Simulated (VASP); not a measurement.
Input:

```xyz
2
Lattice="0.0000 3.2421 3.2421 3.2421 0.0000 3.2421 3.2421 3.2421 0.0000" Properties=species:S:1:pos:R:3 pbc="T T T"
Cd     0.0000     0.0000    -0.0750
Te     1.6211     1.6211     1.6211
```

Computed with PBEsol GGA, VASP's PBE PAW potentials (set 64) (plane waves; VASP). Settings: 480 eV cut-off, 6×6×6 Γ-centred mesh, Gaussian smearing of 0.050 eV, potentials Cd Te.

**Question.** Give the force on each atom (eV/Å).

**Answer.** 
```json
[
 {"atom": "Cd1", "Fx": "0.000", "Fy": "0.000", "Fz": "0.337"},
 {"atom": "Te2", "Fx": "0.000", "Fy": "0.000", "Fz": "-0.337"}
]
```

**Question.** Give the stress tensor in GPa (positive for a compressed cell).

**Answer.** 
```
 0.38  -1.05   0.00
-1.05   0.38   0.00
 0.00   0.00   0.29
```
The pressure is its mean diagonal, 0.35 GPa.

The compound is CdTe in the zinc blende structure. This cell was strained or had an atom moved on purpose.
